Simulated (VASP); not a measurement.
# TmO (Pm-3m) in VASP: further runs

Runs on TmO. Level: PBE. Tasks: single point.

All numbers are computed with VASP 6.6.1; they aren't measurements. Logs are shortened: lines on timing, memory, paths and dates and some standing lists are left out, and cuts for length are marked.

**1. The cell of the first run**

The structure is cubic, space group Pm-3m (No. 221). The conventional cell has a = 2.916 Å, b = 2.916 Å, c = 2.916 Å, α = 90.00°, β = 90.00°, γ = 90.00°. Tm (site symmetry m-3m) has 8 O at 2.53 Å and 6 Tm at 2.92 Å within 3.3 Å. O (site symmetry m-3m) has 8 Tm at 2.53 Å and 6 O at 2.92 Å within 3.3 Å.

The cell was built from a structure type or drawn by symmetry, and may not be a known phase.

**2. Single point, PBE**

INCAR reads:

```
SYSTEM = TmO
ALGO = Normal
EDIFF = 1E-6
ENCUT = 600
GGA = PE
GGA_COMPAT = .FALSE.
ISIF = 2
ISMEAR = 0
LASPH = .TRUE.
LCHARG = .FALSE.
LMAXMIX = 6
LREAL = .FALSE.
LWAVE = .FALSE.
NBANDS = 14
NELM = 200
PREC = Accurate
SIGMA = 0.1
```

KPOINTS reads:

```
k-points
0
G
  6 6 6
  0 0 0
```

POSCAR reads:

```
TmO
1.0
    2.9158967462      0.0000000000      0.0000000000
    0.0000000000      2.9158967462      0.0000000000
    0.0000000000      0.0000000000      2.9158967462
Tm O
1 1
Direct
    0.0000000000      0.0000000000      0.0000000000
    0.5000000000      0.5000000000      0.5000000000
```

Potentials or basis: VASP PAW PBE potentials, release 64 (Tm_3, O), 4f in core.

Command:

```sh
$ cat potpaw_PBE.64/Tm_3/POTCAR potpaw_PBE.64/O/POTCAR > POTCAR
$ mpirun -np 1 vasp_std > vasp.out
```

OUTCAR:

```text
SYSTEM = TmO
   EDIFF = 1E-6
   ENCUT = 600
   GGA = PE
   ISIF = 2
   ISMEAR = 0
   LASPH = .TRUE.
   LREAL = .FALSE.
   NELM = 200
   PREC = Accurate

 ion  position               nearest neighbor table
   1  0.000  0.000  0.000-   2 2.53   2 2.53   2 2.53   2 2.53   2 2.53   2 2.53   2 2.53   2 2.53

   2  0.500  0.500  0.500-   1 2.53   1 2.53   1 2.53   1 2.53   1 2.53   1 2.53   1 2.53   1 2.53

  LATTYP: Found a simple cubic cell.
 ALAT       =     2.9158967462

  Lattice vectors:

 A1 = (   2.9158967462,   0.0000000000,   0.0000000000)
 A2 = (   0.0000000000,   2.9158967462,   0.0000000000)
 A3 = (   0.0000000000,   0.0000000000,   2.9158967462)

Analysis of symmetry for initial positions (statically):
=====================================================================
 Subroutine PRICEL returns:
 Original cell was already a primitive cell.

 Routine SETGRP: Setting up the symmetry group for a
 simple cubic supercell.

 Subroutine GETGRP returns: Found 48 space group operations
 (whereof 48 operations were pure point group operations)
 out of a pool of 48 trial point group operations.

The static configuration has the point symmetry O_h .

Analysis of symmetry for dynamics (positions and initial velocities):
=====================================================================
 Subroutine PRICEL returns:
 Original cell was already a primitive cell.

 Routine SETGRP: Setting up the symmetry group for a
 simple cubic supercell.

 Subroutine GETGRP returns: Found 48 space group operations
 (whereof 48 operations were pure point group operations)
 out of a pool of 48 trial point group operations.

The dynamic configuration has the point symmetry O_h .

 Subroutine INISYM returns: Found 48 space group operations
 (whereof 48 operations are pure point group operations),
 and found     1 'primitive' translations

----------------------------------------------------------------------------------------

                                     Primitive cell

  volume of cell :      24.7923

  direct lattice vectors                    reciprocal lattice vectors
     2.915896746  0.000000000  0.000000000     0.342947672  0.000000000  0.000000000
     0.000000000  2.915896746  0.000000000     0.000000000  0.342947672  0.000000000
     0.000000000  0.000000000  2.915896746     0.000000000  0.000000000  0.342947672

  length of vectors
     2.915896746  2.915896746  2.915896746     0.342947672  0.342947672  0.342947672

  position of ions in fractional coordinates (direct lattice)
     0.000000000  0.000000000  0.000000000
     0.500000000  0.500000000  0.500000000

  ion indices of the primitive-cell ions
   primitive index   ion index
                 1           1
                 2           2

----------------------------------------------------------------------------------------

 KPOINTS: k-points

Automatic generation of k-mesh.
 Grid dimensions read from file:
 generate k-points for:    6    6    6

 Generating k-lattice:

  Cartesian coordinates                     Fractional coordinates (reciprocal lattice)
     0.057157945  0.000000000  0.000000000     0.166666667  0.000000000  0.000000000
     0.000000000  0.057157945  0.000000000     0.000000000  0.166666667  0.000000000
     0.000000000  0.000000000  0.057157945     0.000000000  0.000000000  0.166666667

  Length of vectors
     0.057157945  0.057157945  0.057157945

  Shift w.r.t. Gamma in fractional coordinates (k-lattice)
     0.000000000  0.000000000  0.000000000

 Subroutine IBZKPT returns following result:
 ===========================================

 Found     20 irreducible k-points:

 Following reciprocal coordinates:
            Coordinates               Weight
  0.000000  0.000000  0.000000      1.000000
  0.166667  0.000000  0.000000      6.000000
  0.333333  0.000000  0.000000      6.000000
  0.500000  0.000000  0.000000      3.000000
  0.166667  0.166667  0.000000     12.000000
  0.333333  0.166667  0.000000     24.000000
[... 12 lines left out ...]
  0.500000  0.500000  0.333333      6.000000
  0.500000  0.500000  0.500000      1.000000
   k-points           NKPTS =     20   k-points in BZ     NKDIM =     20   number of bands    NBANDS=     14
   number of dos      NEDOS =    301   number of ions     NIONS =      2
   total plane-waves  NPLWV =  13824
   dimension x,y,z NGX =    24 NGY =   24 NGZ =   24
   dimension x,y,z NGXF=    48 NGYF=   48 NGZF=   48
   ions per type =               1   1
   NGX,Y,Z   is equivalent  to a cutoff of  13.68, 13.68, 13.68 a.u.
   NGXF,Y,Z  is equivalent  to a cutoff of  27.37, 27.37, 27.37 a.u.
 SYSTEM =  TmO
   PREC   = accura    normal or accurate (medium, high low for compatibility)
   ISTART =      0    job   : 0-new  1-cont  2-samecut
   ICHARG =      2    charge: 1-file 2-atom 10-const
   ISPIN  =      1    spin polarized calculation?
   LNONCOLLINEAR =      F non collinear calculations
   LSORBIT =      F    spin-orbit coupling
   LASPH  =      T    aspherical Exc in radial PAW
   ENCUT  =  600.0 eV  44.10 Ry    6.64 a.u.   5.82  5.82  5.82*2*pi/ulx,y,z
   NELM   =    200;   NELMIN=  2; NELMDL= -5     # of ELM steps
   EDIFF  = 0.1E-05   stopping-criterion for ELM
   LREAL  =      F    real-space projection
   EDIFFG = 0.1E-04   stopping-criterion for IOM
   NSW    =      0    number of steps for IOM
   IBRION =     -1    ionic relax: 0-MD 1-quasi-New 2-CG
   NFREE  =      0    steps in history (QN), initial steepest desc. (CG)
   ISIF   =      2    stress and relaxation
   ISYM   =      2    0-nonsym 1-usesym 2-fastsym
   POTIM  = 0.5000    time-step for ionic-motion
   TEBEG  =    0.0;   TEEND  =   0.0 temperature during run
   PSTRESS=    0.0 pullay stress
   NELECT =      15.0000    total number of electrons
   NUPDOWN=      -1.0000    fix difference up-down
   EMIN   =  10.00;   EMAX   =-10.00  energy-range for DOS
   EFERMI =   0.00;   METHOD = LEGACY
   ISMEAR =     0;   SIGMA  =   0.10  broadening in eV -4-tet -1-fermi 0-gaus
   EFERMI_NEDOS =   21; number of points for ismear=-14 and -15
   IALGO  =     38    algorithm
   IMIX   =      4    mixing-type and parameters
     AMIX     =   0.40;   BMIX     =  1.00
     AMIX_MAG =   1.60;   BMIX_MAG =  1.00
  volume/ion in A,a.u.               =      12.40        83.65
  Fermi-wavevector in a.u.,A,eV,Ry     =   1.384628  2.616568 26.085017  1.917195
  Thomas-Fermi vector in A             =   2.509114
   LORBIT       =      0    0 simple, 1 ext, 2 COOP (PROOUT), +10 PAW based schemes
   GGA     = PE    functional components
   LHFCALC =     F    Hartree Fock is set to
   AEXX    =    0.0000 exact exchange contribution
   IVDW    =     0    specifies the selected vdW correction
   LEPSILON=     F    determine dielectric tensor
   LRPA    =     F    only Hartree local field effects (RPA)
 non-spin polarized calculation
 Gauss-broadening in eV      SIGMA  =   0.10
  energy-cutoff  :      600.00
  volume of cell :       24.79
 maximum number of plane-waves:       844
 NGX is ok and might be reduce to    24
   NGX = 11   NGY = 11   NGZ = 11

 number of electron      14.9999994 magnetization

 Free energy of the ion-electron system (eV)
  ---------------------------------------------------
  ext. energy  EPLUGINS =         0.00000000
  ---------------------------------------------------
  free energy    TOTEN  =       -13.62931555 eV

  energy without entropy =      -13.62360243  energy(sigma->0) =      -13.62645899

 E-fermi :   7.2100     XC(G=0): -12.2236

 val. band max:        7.2043415563   @ k =   0.1667   0.1667   0.0000
 cond. band min:       7.2792231451   @ k =   0.1667   0.1667   0.1667
 fundamental gap:      0.0748815887
 Fermi energy:         7.2099672472

 k-point     1 :       0.0000    0.0000    0.0000
  band No.  band energies     occupation
      1     -18.4558      2.00000
      2     -18.4558      2.00000
      3     -18.4558      2.00000
      4     -13.7634      2.00000
      5       2.5697      2.00000
      6       2.5697      2.00000
      7       2.5697      2.00000
      8       4.9018      2.00000
      9       4.9018      2.00000
     10       6.8860      2.00000
     11      13.9039      0.00000
     12      13.9039      0.00000
     13      13.9039      0.00000
     14      24.5247      0.00000

 k-point     2 :       0.1667    0.0000    0.0000
  band No.  band energies     occupation
      1     -19.0033      2.00000
      2     -18.4134      2.00000
      3     -18.4134      2.00000
      4     -13.3620      2.00000
      5       1.1170      2.00000
      6       2.3937      2.00000
      7       2.3937      2.00000
      8       5.1692      2.00000
      9       6.4433      2.00000
     10       8.3018      0.00000
     11      13.4966      0.00000
     12      13.4966      0.00000
     13      14.0577      0.00000
     14      21.2074      0.00000

 k-point     3 :       0.3333    0.0000    0.0000
  band No.  band energies     occupation
      1     -19.9096      2.00000
      2     -18.3271      2.00000
      3     -18.3271      2.00000
      4     -12.6795      2.00000
      5      -0.7207      2.00000
      6       2.0256      2.00000
      7       2.0256      2.00000
      8       5.7897      2.00000
      9       9.2799      0.00000
     10      11.2146      0.00000
     11      12.9509      0.00000
     12      12.9509      0.00000
     13      14.3871      0.00000
     14      17.9288      0.00000
[... 256 lines left out ...]
 k-point    19 :       0.5000    0.5000    0.3333
  band No.  band energies     occupation
      1     -19.5767      2.00000
      2     -19.5767      2.00000
      3     -19.1909      2.00000
      4     -12.5898      2.00000
      5      -0.5588      2.00000
      6      -0.5588      2.00000
      7      -0.2960      2.00000
      8      11.0754      0.00000
      9      11.5396      0.00000
     10      11.5396      0.00000
     11      11.8517      0.00000
     12      17.1051      0.00000
     13      17.5654      0.00000
     14      17.5654      0.00000

 k-point    20 :       0.5000    0.5000    0.5000
  band No.  band energies     occupation
      1     -19.5077      2.00000
      2     -19.5077      2.00000
      3     -19.5077      2.00000
      4     -12.4311      2.00000
      5      -1.0063      2.00000
      6      -1.0063      2.00000
      7      -1.0063      2.00000
      8      11.9288      0.00000
      9      11.9288      0.00000
     10      11.9288      0.00000
     11      17.1506      0.00000
     12      17.1506      0.00000
     13      17.1506      0.00000
     14      17.1933      0.00000

------------------------ aborting loop because EDIFF is reached ----------------------------------------

  FORCE on cell =-STRESS in cart. coord.  units (eV):
  Direction    XX          YY          ZZ          XY          YZ          ZX
  --------------------------------------------------------------------------------------
  -------------------------------------------------------------------------------------
  Total       -0.0147864     -0.0147864     -0.0147864      0.0000000      0.0000000      0.0000000
  in kB       -0.9555574     -0.9555574     -0.9555574      0.0000000      0.0000000      0.0000000
  external PRESSURE =      -0.9555574 kB  Pullay stress =       0.0000000 kB

 VOLUME and BASIS-vectors are now :
 -----------------------------------------------------------------------------
  energy-cutoff  :      600.00
  volume of cell :       24.79
      direct lattice vectors                 reciprocal lattice vectors
     2.915896746  0.000000000  0.000000000     0.342947672  0.000000000  0.000000000
     0.000000000  2.915896746  0.000000000     0.000000000  0.342947672  0.000000000
     0.000000000  0.000000000  2.915896746     0.000000000  0.000000000  0.342947672

 POSITION                                       TOTAL-FORCE (eV/Angst)
 -----------------------------------------------------------------------------------
      0.00000      0.00000      0.00000         0.000000      0.000000      0.000000
      1.45795      1.45795      1.45795         0.000000      0.000000      0.000000
 -----------------------------------------------------------------------------------
    total drift:                                0.000000      0.000000     -0.000000

  FREE ENERGIE OF THE ION-ELECTRON SYSTEM (eV)
  ---------------------------------------------------
  free  energy   TOTEN  =       -13.6293155524 eV

  energy  without entropy=      -13.6236024259  energy(sigma->0) =      -13.62645899
```

Wall time 6.6 s (1 thread of Intel Xeon Platinum 8488C (Sapphire Rapids), shared host); peak memory 0.14 GiB.

What came out:

```yaml
Free_energy: -13.6293 eV
Pressure: -0.1 GPa
Band_gap_on_the_k_mesh: zero (an odd number of electrons rules out a gap without spin polarisation)
```

Caveat: spin-orbit coupling is left out, which moves the levels of the heavy elements; the 4f electrons are frozen in the core, so they carry no moment and show no levels; an odd number of electrons without spin polarisation forces a metal; a magnetic or distorted state may lie lower; the run has no spin polarisation.

**3. Single point, PBE**

This run uses another cell than the first one, of 20.49 Å³/atom.

INCAR reads:

```
SYSTEM = TmO
  PREC = Accurate
  ENCUT = 600
  EDIFF = 1E-6
  ISMEAR = 0
  SIGMA = 0.1
  LREAL = .False.
  LASPH = .True.
  NELM = 200
  ALGO = Normal
  ISIF = 2
  LWAVE = .False.
  LCHARG = .True.
  GGA = PE
  LELF = .True.
  LVHAR = .True.
  NBANDS = 14
  GGA_COMPAT = .False.
  LMAXMIX = 6
```

KPOINTS reads:

```
regular mesh
0
Gamma
  6 6 6
  0 0 0
```

POSCAR reads:

```
TmO
1.0
    3.4474991400      0.0000000000      0.0000000000
    0.0000000000      3.4474991400      0.0000000000
    0.0000000000      0.0000000000      3.4474991400
Tm O
1 1
Direct
    0.0000000000      0.0000000000      0.0000000000
    0.5000000000      0.5000000000      0.5000000000
```

Potentials or basis: VASP PAW PBE potentials, release 64 (Tm_3, O), 4f in core.

Command:

```sh
$ cat potpaw_PBE.64/Tm_3/POTCAR potpaw_PBE.64/O/POTCAR > POTCAR
$ mpirun -np 1 vasp_std > vasp.out
```

Run time: 14 s. Hardware: 1 thread of Intel Xeon Platinum 8488C (Sapphire Rapids), shared host; peak memory 0.16 GiB.

It converged, with:

```yaml
Free_energy: -11.8567 eV
Pressure: -22.5 GPa
Band_gap_on_the_k_mesh: zero (an odd number of electrons rules out a gap without spin polarisation)
```

Levels at points of the mesh, in eV from the Fermi level:
```
           k point  band 4  band 5  band 6  band 7  band 8  band 9  band 10  band 11
(0.00, 0.00, 0.00)  -17.86   -2.84   -2.84   -2.84   -2.53   -0.80    -0.80     4.24
(0.50, 0.00, 0.00)  -17.60   -5.55   -3.07   -3.07   -0.17    1.47     2.86     3.51
(0.50, 0.50, 0.00)  -17.57   -4.01   -4.01   -2.61   -0.78    0.37     2.57     2.57
(0.50, 0.50, 0.50)  -17.42   -4.60   -4.60   -4.60    2.87    2.87     2.87     5.54
```

Caveat: the cell stands under tension; spin-orbit coupling is left out, which moves the levels of the heavy elements; the 4f electrons are frozen in the core, so they carry no moment and show no levels; an odd number of electrons without spin polarisation forces a metal; a magnetic or distorted state may lie lower; the run has no spin polarisation. Spin polarisation is off, so any magnetic state and its effect on volume and gap are missing.
